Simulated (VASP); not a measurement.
# MgI2: optical spectrum, part 2 of 3

What does the band structure of MgI2 give for its optical response? The cell is of the CdI2 type, one of the forms listed for this formula. The start is a cell from a database of measured crystal structures.

VASP 6.6.1, plane waves and PAW; the level of theory is named at each step.

So far, gap on the k-mesh (eV): step 2 (ground state) 3.47; step 3 (spectrum) 3.45.

The database entry behind the starting cell has ideal inner coordinates that were not refined, so it need not match the best structure at ambient conditions.

**4. Static response with local fields**

Level of this step: PBE; plane waves and PAW (I, Mg) (VASP).

Perturbation theory (LEPSILON) gives the dielectric tensor with local fields, and the Born charges.

Contents of INCAR:

```
SYSTEM = MgI2
PREC = Accurate
ENCUT = 400
EDIFF = 1E-08
NELM = 100
ISMEAR = 0
SIGMA = 0.01
LREAL = .FALSE.
ALGO = Normal
GGA = PE
NBANDS = 14
LWAVE = .FALSE.
LCHARG = .FALSE.
KPAR = 4
LEPSILON = .TRUE.
```

Contents of POSCAR:

```
MgI2
1.0
    4.1400000000      0.0000000000      0.0000000000
   -2.0700000000      3.5853451717      0.0000000000
    0.0000000000      0.0000000000      6.8800000000
I Mg
2 1
Direct
    0.6666666667      0.3333333333      0.7500000000
    0.3333333333      0.6666666667      0.2500000000
    0.0000000000      0.0000000000      0.0000000000
```

Contents of KPOINTS:

```
Automatic mesh
0
Gamma
9 9 5
0 0 0
```

PAW data sets: I and Mg (PBE family, release 64).

On the command line:

```sh
$ mpirun -np 4 vasp_std
```

Output:

```text
[... set-up lines as in an earlier step ...]
 entering main loop
       N       E                     dE             d eps       ncg     rms          rms(c)
DAV:   1     0.668836182610E+02    0.66884E+02   -0.49896E+03  1400   0.723E+02
DAV:   2    -0.269202105871E+01   -0.69576E+02   -0.63678E+02  1948   0.127E+02
DAV:   3    -0.774524648487E+01   -0.50532E+01   -0.50347E+01  1862   0.396E+01
DAV:   4    -0.784163757783E+01   -0.96391E-01   -0.96384E-01  1914   0.665E+00
DAV:   5    -0.784243471702E+01   -0.79714E-03   -0.79713E-03  1886   0.553E-01    0.401E+00
DAV:   6    -0.770773281688E+01    0.13470E+00   -0.12161E-01  1466   0.187E+00    0.273E+00
DAV:   7    -0.768194656485E+01    0.25786E-01   -0.12138E-01  1616   0.183E+00    0.761E-01
DAV:   8    -0.768022574799E+01    0.17208E-02   -0.74570E-03  1508   0.524E-01    0.280E-01
DAV:   9    -0.768036783951E+01   -0.14209E-03   -0.11445E-03  1820   0.212E-01    0.996E-02
DAV:  10    -0.768035552879E+01    0.12311E-04   -0.30918E-05  1718   0.407E-02    0.437E-02
DAV:  11    -0.768035917924E+01   -0.36504E-05   -0.11096E-05  1754   0.217E-02    0.166E-02
DAV:  12    -0.768035976088E+01   -0.58164E-06   -0.81881E-07  1766   0.571E-03    0.935E-03
DAV:  13    -0.768035992824E+01   -0.16735E-06   -0.97396E-08  1724   0.187E-03    0.621E-03
DAV:  14    -0.768036027388E+01   -0.34564E-06   -0.19095E-07  1538   0.278E-03    0.323E-03
DAV:  15    -0.768036023347E+01    0.40403E-07   -0.21040E-08  1844   0.929E-04    0.291E-03
DAV:  16    -0.768036018237E+01    0.51108E-07   -0.74570E-09  1096   0.445E-04    0.390E-04
DAV:  17    -0.768036016594E+01    0.16427E-07   -0.26302E-09   928   0.315E-04    0.428E-04
DAV:  18    -0.768036017283E+01   -0.68894E-08   -0.26133E-10   760   0.125E-04
   1 F= -.76803602E+01 E0= -.76803602E+01  d E =-.305056E-11
 Linear response reoptimize wavefunctions to high precision
DAV:   1    -0.768036017280E+01    0.28194E-10   -0.58102E-11  1156   0.531E-05
 Linear response G [H, r] |phi>, progress :
  Direction:   1
       N       E                     dE             d eps       ncg     rms
RMM:   1    -0.855531192596E+02   -0.85553E+02    0.10548E+02  3193   0.594E+01
RMM:   2    -0.737315179109E+02    0.11822E+02   -0.59598E+00  2508   0.135E+01
RMM:   3    -0.738096029975E+02   -0.78085E-01   -0.14139E-01  2493   0.263E+00
RMM:   4    -0.738115517261E+02   -0.19487E-02   -0.50380E-03  2608   0.451E-01
RMM:   5    -0.738116274117E+02   -0.75686E-04   -0.25682E-04  2647   0.106E-01
RMM:   6    -0.738116314930E+02   -0.40813E-05   -0.12403E-05  2713   0.225E-02
RMM:   7    -0.738116317026E+02   -0.20960E-06    0.16400E-08  2728   0.557E-03
RMM:   8    -0.738116314503E+02    0.25233E-06    0.13087E-06  2679   0.128E-03
RMM:   9    -0.738116319379E+02   -0.48763E-06   -0.71221E-06  2625   0.334E-04
RMM:  10    -0.738116318945E+02    0.43432E-07   -0.79500E-07  2104   0.952E-05
RMM:  11    -0.738116318470E+02    0.47454E-07    0.42547E-07  1589   0.460E-05
RMM:  12    -0.738116318138E+02    0.33213E-07   -0.26797E-07  1344   0.407E-05
RMM:  13    -0.738116318142E+02   -0.37414E-09   -0.74649E-08  1209   0.406E-05
 Linear response G [H, r] |phi>, progress :
  Direction:   2
       N       E                     dE             d eps       ncg     rms
RMM:   1    -0.805237562592E+02   -0.80524E+02    0.15120E+02  3129   0.596E+01
RMM:   2    -0.715076575588E+02    0.90161E+01   -0.53624E+00  2512   0.129E+01
RMM:   3    -0.715742532310E+02   -0.66596E-01   -0.13698E-01  2484   0.253E+00
RMM:   4    -0.715760851199E+02   -0.18319E-02   -0.48324E-03  2604   0.452E-01
RMM:   5    -0.715761597995E+02   -0.74680E-04   -0.26277E-04  2656   0.107E-01
RMM:   6    -0.715761645087E+02   -0.47092E-05   -0.16174E-05  2713   0.237E-02
RMM:   7    -0.715761647201E+02   -0.21136E-06   -0.42304E-06  2737   0.594E-03
RMM:   8    -0.715761646971E+02    0.23009E-07   -0.11107E-05  2703   0.142E-03
RMM:   9    -0.715761648920E+02   -0.19498E-06   -0.54464E-05  2675   0.374E-04
RMM:  10    -0.715761647742E+02    0.11783E-06    0.13374E-06  2213   0.107E-04
RMM:  11    -0.715761646497E+02    0.12457E-06    0.96968E-07  1659   0.473E-05
RMM:  12    -0.715761646507E+02   -0.10115E-08   -0.59362E-08  1359   0.408E-05
 Linear response G [H, r] |phi>, progress :
  Direction:   3
       N       E                     dE             d eps       ncg     rms
RMM:   1    -0.839327277580E+02   -0.83933E+02    0.12886E+02  3153   0.596E+01
RMM:   2    -0.726560671480E+02    0.11277E+02   -0.62408E+00  2510   0.137E+01
RMM:   3    -0.727394498360E+02   -0.83383E-01   -0.16600E-01  2520   0.266E+00
RMM:   4    -0.727414148865E+02   -0.19651E-02   -0.56641E-03  2590   0.464E-01
RMM:   5    -0.727414927283E+02   -0.77842E-04   -0.28479E-04  2653   0.108E-01
RMM:   6    -0.727414974964E+02   -0.47681E-05   -0.14936E-05  2716   0.240E-02
RMM:   7    -0.727414977673E+02   -0.27098E-06    0.13799E-06  2733   0.602E-03
RMM:   8    -0.727414977829E+02   -0.15600E-07    0.10970E-05  2626   0.146E-03
RMM:   9    -0.727414977776E+02    0.53644E-08    0.73446E-09  2627   0.383E-04
 Linear response to external field (no local field effect), progress :
  Direction:   1
       N       E                     dE             d eps       ncg     rms          rms(c)
RMM:   1    -0.112588217793E+01   -0.11259E+01   -0.31992E+00  2928   0.357E+00
RMM:   2    -0.114497291641E+01   -0.19091E-01   -0.18998E-02  2467   0.691E-01
RMM:   3    -0.114515604645E+01   -0.18313E-03   -0.39746E-04  2482   0.120E-01
RMM:   4    -0.114516093883E+01   -0.48924E-05   -0.17467E-05  2554   0.212E-02
RMM:   5    -0.114516104361E+01   -0.10479E-06   -0.74554E-07  2615   0.509E-03
RMM:   6    -0.114516105562E+01   -0.12001E-07   -0.41771E-08  2609   0.978E-04
RMM:   7    -0.114516105567E+01   -0.49926E-10   -0.13957E-09  2349   0.233E-04
 change of polarisation eV/A/(eV/A) component  1 :     2.290    -0.458    -0.046
 dielectric tensor                  component  1 :     5.058    -0.811    -0.082
 Linear response to external field (no local field effect), progress :
  Direction:   2
       N       E                     dE             d eps       ncg     rms          rms(c)
RMM:   1    -0.108114625120E+01   -0.10811E+01   -0.30261E+00  2949   0.351E+00
RMM:   2    -0.109803380210E+01   -0.16888E-01   -0.16898E-02  2443   0.677E-01
RMM:   3    -0.109820853739E+01   -0.17474E-03   -0.37400E-04  2439   0.119E-01
RMM:   4    -0.109821322005E+01   -0.46827E-05   -0.16591E-05  2545   0.207E-02
RMM:   5    -0.109821332597E+01   -0.10591E-06   -0.72209E-07  2590   0.511E-03
RMM:   6    -0.109821333735E+01   -0.11386E-07   -0.43317E-08  2629   0.979E-04
RMM:   7    -0.109821333736E+01   -0.65561E-11   -0.32721E-09  2438   0.244E-04
 change of polarisation eV/A/(eV/A) component  2 :    -0.458     2.196    -0.169
 dielectric tensor                  component  2 :    -0.811     4.892    -0.299
 Linear response to external field (no local field effect), progress :
  Direction:   3
       N       E                     dE             d eps       ncg     rms          rms(c)
RMM:   1    -0.107386535215E+01   -0.10739E+01   -0.29494E+00  2936   0.348E+00
RMM:   2    -0.109176853615E+01   -0.17903E-01   -0.19319E-02  2475   0.693E-01
RMM:   3    -0.109193771275E+01   -0.16918E-03   -0.37871E-04  2463   0.119E-01
RMM:   4    -0.109194155707E+01   -0.38443E-05   -0.16636E-05  2557   0.206E-02
RMM:   5    -0.109194164100E+01   -0.83935E-07   -0.70284E-07  2612   0.505E-03
RMM:   6    -0.109194165059E+01   -0.95872E-08   -0.40886E-08  2629   0.963E-04
 change of polarisation eV/A/(eV/A) component  3 :    -0.046    -0.169     2.184
 dielectric tensor                  component  3 :    -0.082    -0.299     4.870
 Linear response to external field, progress :
  Direction:   1
       N       E                     dE             d eps       ncg     rms          rms(c)
RMM:   1    -0.110252776771E+01   -0.11025E+01   -0.31028E+00  6765   0.356E+00
RMM:   2    -0.112150318287E+01   -0.18975E-01   -0.17374E-02  5629   0.674E-01    0.222E+00
RMM:   3    -0.103810538202E+01    0.83398E-01   -0.10872E-01  5414   0.143E+00    0.111E+00
RMM:   4    -0.108358320999E+01   -0.45478E-01   -0.10052E-01  5462   0.142E+00    0.226E-01
RMM:   5    -0.112198810805E+01   -0.38405E-01   -0.25556E-03  5685   0.336E-01    0.325E-02
RMM:   6    -0.112205312438E+01   -0.65016E-04   -0.66006E-05  6088   0.505E-02    0.209E-02
RMM:   7    -0.112343339249E+01   -0.13803E-02   -0.29541E-05  5705   0.346E-02    0.662E-03
RMM:   8    -0.112352182661E+01   -0.88434E-04   -0.15573E-06  6290   0.588E-03    0.156E-03
RMM:   9    -0.112355174612E+01   -0.29920E-04   -0.11213E-07  6063   0.193E-03    0.102E-03
RMM:  10    -0.112359313315E+01   -0.41387E-04   -0.52969E-07  5559   0.220E-03    0.194E-04
RMM:  11    -0.112358543452E+01    0.76986E-05   -0.24296E-07  6236   0.482E-04    0.101E-04
RMM:  12    -0.112358485757E+01    0.57695E-06   -0.21237E-07  5274   0.181E-04    0.646E-05
RMM:  13    -0.112358545377E+01   -0.59620E-06   -0.13710E-07  3637   0.446E-05    0.345E-05
RMM:  14    -0.112358536725E+01    0.86512E-07    0.26514E-08  2846   0.505E-05    0.147E-05
RMM:  15    -0.112358514184E+01    0.22541E-06    0.00000E+00  1619   0.351E-05    0.206E-06
 change of polarisation eV/A/(eV/A) component  1 :     1.993    -0.297     0.019
 dielectric tensor                  component  1 :     4.531    -0.526     0.034
 Linear response to external field, progress :
  Direction:   2
       N       E                     dE             d eps       ncg     rms          rms(c)
RMM:   1    -0.110362410153E+01   -0.11036E+01   -0.31137E+00  6817   0.353E+00
RMM:   2    -0.112150493977E+01   -0.17881E-01   -0.17687E-02  5673   0.677E-01    0.222E+00
RMM:   3    -0.103828430308E+01    0.83221E-01   -0.11030E-01  5462   0.143E+00    0.111E+00
RMM:   4    -0.108368491634E+01   -0.45401E-01   -0.10216E-01  5482   0.142E+00    0.227E-01
RMM:   5    -0.112188683763E+01   -0.38202E-01   -0.25677E-03  5718   0.336E-01    0.351E-02
RMM:   6    -0.112203398781E+01   -0.14715E-03   -0.71118E-05  6116   0.519E-02    0.208E-02
RMM:   7    -0.112344175771E+01   -0.14078E-02   -0.29926E-05  5750   0.345E-02    0.566E-03
RMM:   8    -0.112352882080E+01   -0.87063E-04   -0.12281E-06  6290   0.550E-03    0.158E-03
RMM:   9    -0.112354927439E+01   -0.20454E-04   -0.61552E-08  6090   0.182E-03    0.101E-03
RMM:  10    -0.112359358987E+01   -0.44315E-04   -0.44417E-07  5568   0.222E-03    0.204E-04
RMM:  11    -0.112358537145E+01    0.82184E-05   -0.80201E-07  6291   0.458E-04    0.110E-04
RMM:  12    -0.112358481442E+01    0.55703E-06   -0.29749E-07  5328   0.172E-04    0.809E-05
RMM:  13    -0.112358555260E+01   -0.73818E-06    0.10028E-08  3711   0.435E-05    0.334E-05
RMM:  14    -0.112358544223E+01    0.11037E-06   -0.19651E-08  2509   0.460E-05    0.137E-05
RMM:  15    -0.112358520930E+01    0.23293E-06   -0.10542E-12  1596   0.378E-05    0.236E-06
 change of polarisation eV/A/(eV/A) component  2 :    -0.295     1.993    -0.000
 dielectric tensor                  component  2 :    -0.523     4.531    -0.000
 Linear response to external field, progress :
  Direction:   3
       N       E                     dE             d eps       ncg     rms          rms(c)
RMM:   1    -0.107386535215E+01   -0.10739E+01   -0.29494E+00  2936   0.348E+00
RMM:   2    -0.109176797579E+01   -0.17903E-01   -0.19313E-02  2471   0.693E-01    0.278E+00
RMM:   3    -0.935257027384E+00    0.15651E+00   -0.13660E-01  2415   0.165E+00    0.136E+00
RMM:   4    -0.953927798521E+00   -0.18671E-01   -0.11744E-01  2383   0.139E+00    0.526E-01
RMM:   5    -0.995393858385E+00   -0.41466E-01   -0.91523E-03  2403   0.497E-01    0.200E-01
RMM:   6    -0.991286910397E+00    0.41069E-02   -0.12094E-04  2541   0.755E-02    0.107E-01
RMM:   7    -0.993626302705E+00   -0.23394E-02   -0.21577E-04  2440   0.797E-02    0.446E-02
RMM:   8    -0.993527361862E+00    0.98941E-04   -0.13045E-06  2532   0.240E-02    0.986E-03
RMM:   9    -0.993422011658E+00    0.10535E-03   -0.60001E-06  2545   0.114E-02    0.208E-03
RMM:  10    -0.993403304098E+00    0.18708E-04   -0.11827E-06  2703   0.213E-03    0.115E-03
RMM:  11    -0.993390069007E+00    0.13235E-04    0.19983E-07  2461   0.145E-03    0.947E-04
RMM:  12    -0.993369886281E+00    0.20183E-04    0.11556E-06  2737   0.309E-04    0.173E-04
RMM:  13    -0.993369054682E+00    0.83160E-06    0.84429E-07  2217   0.104E-04    0.342E-05
RMM:  14    -0.993368001719E+00    0.10530E-05   -0.20271E-07  1728   0.579E-05    0.230E-05
RMM:  15    -0.993368218899E+00   -0.21718E-06    0.17437E-08   905   0.407E-05    0.500E-06
 change of polarisation eV/A/(eV/A) component  3 :    -0.051    -0.159     1.756
 dielectric tensor                  component  3 :    -0.090    -0.282     4.111
 Born effective charges drift removed
```

Run time: 1.7 min. Hardware: 4 MPI ranks of Intel Xeon Platinum 8488C (Sapphire Rapids), shared host; peak memory 1.8 GiB.

Parts of OUTCAR (step 4):

```text
The static configuration has the point symmetry D_3d.

 Found     50 irreducible k-points:

   k-points           NKPTS =     50   k-points in BZ     NKDIM =     50   number of bands    NBANDS=     14

   NELECT =      16.0000    total number of electrons

  Total        0.4926300      0.4926300      0.1375996      0.0000000      0.0000000      0.0000000
  in kB        7.7287925      7.7287925      2.1587781      0.0000000      0.0000000      0.0000000
  external PRESSURE =       5.8721211 kB  Pullay stress =       0.0000000 kB

 POSITION                                       TOTAL-FORCE (eV/Angst)
 -----------------------------------------------------------------------------------
      2.07000      1.19512      5.16000        -0.000000     -0.000000      0.254554
     -0.00000      2.39023      1.72000        -0.000000      0.000000     -0.254554
      0.00000      0.00000      0.00000         0.000000      0.000000      0.000000
 -----------------------------------------------------------------------------------
    total drift:                                0.000000     -0.000000     -0.000000

 MACROSCOPIC STATIC DIELECTRIC TENSOR (including local field effects in DFT)
 ------------------------------------------------------
           4.531225    -0.000000     0.000000
          -0.000000     4.531225    -0.000000
           0.000000     0.000000     4.111197
 ------------------------------------------------------

 PIEZOELECTRIC TENSOR (including local field effects)  for field in x, y, z        (C/m^2)
          XX          YY          ZZ          XY          YZ          ZX
  --------------------------------------------------------------------------------
  x     0.00000     0.00000     0.00000     0.00000     0.00000     0.00000
  y     0.00000     0.00000     0.00000     0.00000     0.00000     0.00000
  z     0.00000     0.00000     0.00000     0.00000     0.00000     0.00000

 BORN EFFECTIVE CHARGES (including local field effects) (in |e|, cummulative output)
 ---------------------------------------------------------------------------------
 ion    1
    1    -1.24719     0.00000     0.00000
    2     0.00000    -1.24719    -0.00000
    3     0.00000     0.00000    -0.84631
 ion    2
    1    -1.24719     0.00000     0.00000
    2     0.00000    -1.24719    -0.00000
    3    -0.00000     0.00000    -0.84631
 ion    3
    1     2.49438     0.00000     0.00000
    2     0.00000     2.49438     0.00000
    3     0.00000     0.00000     1.69261

[... 7 parts as in an earlier step ...]

[... 1 further part left out ...]
```

Energies printed during the response cycles are not total energies of the cell.

This step gave:

```
Fermi energy : 2.392 eV
pressure     : 0.5872 GPa
```

Electronic dielectric tensor with local fields:

```
4.53 0.00 0.00
0.00 4.53 0.00
0.00 0.00 4.11
```

Born effective charge (e), principal values of the symmetric part by kind of site:

```tsv
atom	atoms with these values	low	middle	high	mean
I1	2	-1.25	-1.25	-0.85	-1.11
Mg3	1	1.69	2.49	2.49	2.23
```

In full for I1:

```
-1.25  0.00  0.00
 0.00 -1.25  0.00
 0.00  0.00 -0.85
```

The mean electronic (clamped-ion) dielectric constant is 4.39.

(Continued in part 3 of 3.)

[Lines on the potential files, build, host, timing and source positions are cut from VASP's logs without a mark.]

[Logs are printed without paths, hosts, clocks, repeated set-up lines and the standing remarks that a program may print on its own settings, such as how far it seeks lower states.]

[Hosts, paths, dates, database ids (printed as entryN), source tags and the programs' standing remarks are cut or masked in the printed files.]
